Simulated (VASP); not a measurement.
Data:

```xyz
1
Lattice="0.0000 2.6918 2.6918 2.6918 0.0000 2.6918 2.6918 2.6918 0.0000" Properties=species:S:1:pos:R:3 pbc="T T T"
Yb     0.0000     0.0000     0.0000
```

Calculation: r2SCAN meta-GGA, VASP's PBE PAW potentials (set 64) (plane waves; VASP). Settings: 480 eV cut-off, 12×12×12 Γ-centred mesh, first-order Methfessel-Paxton smearing of 0.10 eV, potentials Yb_2.

The 4f electrons are frozen in the core of the lanthanide potential, so the filled 4f shell of divalent Yb can't respond to the strain.

Each row applies one change to this cell, which was relaxed at other settings and keeps the small stress of the first row; at a fixed cut-off the stress holds a Pulay part, so it need not integrate to ΔE exactly. Strains of -2.0 % along y and along z are equivalent by symmetry in fcc, so the difference between their stresses is numerical noise, about as large as the difference between σxx and σzz in one row. Stress is in GPa, positive when the cell is compressed.

| change | ΔE (meV/atom) | σxx | σyy | σzz | largest shear component, with its sign (GPa) | largest force (eV/Å) |
|---|---|---|---|---|---|---|
| none | 0.0 | -0.06 | -0.06 | -0.06 | 0.00 | 0.000 |
| uniaxial strain of -2.0 % along z | 0.6 | 0.32 | 0.32 | 0.38 | 0.00 | 0.000 |
| isotropic strain of +4.0 % | … | … | … | … | … | … |
| uniaxial strain of +1.5 % along z | 0.7 | -0.27 | -0.27 | -0.31 | 0.00 | 0.000 |
| isotropic strain of +0.5 % | 0.7 | -0.29 | -0.29 | -0.29 | 0.00 | 0.000 |
| uniaxial strain of -2.0 % along y | 0.6 | 0.27 | 0.33 | 0.27 | 0.00 | 0.000 |
| uniaxial strain of +2.0 % along z | 1.2 | -0.34 | -0.34 | -0.39 | 0.00 | 0.000 |
| isotropic strain of +1.5 % | … | … | … | … | … | … |

### Question
Some entries are withheld; supply them.

### Answer

- isotropic strain of +4.0 %, ΔE (meV/atom): 26.0
- isotropic strain of +4.0 %, σxx: -1.48
- isotropic strain of +4.0 %, σyy: -1.48
- isotropic strain of +4.0 %, σzz: -1.48
- isotropic strain of +4.0 %, largest shear component, with its sign (GPa): 0.00
- isotropic strain of +4.0 %, largest force (eV/Å): 0.000
- isotropic strain of +1.5 %, ΔE (meV/atom): 4.6
- isotropic strain of +1.5 %, σxx: -0.69
- isotropic strain of +1.5 %, σyy: -0.69
- isotropic strain of +1.5 %, σzz: -0.69
- isotropic strain of +1.5 %, largest shear component, with its sign (GPa): 0.00
- isotropic strain of +1.5 %, largest force (eV/Å): 0.000

Failed runs are left out, and for metals the shear rows, which the mesh's noise covers.

The compound is Yb in the fcc structure.
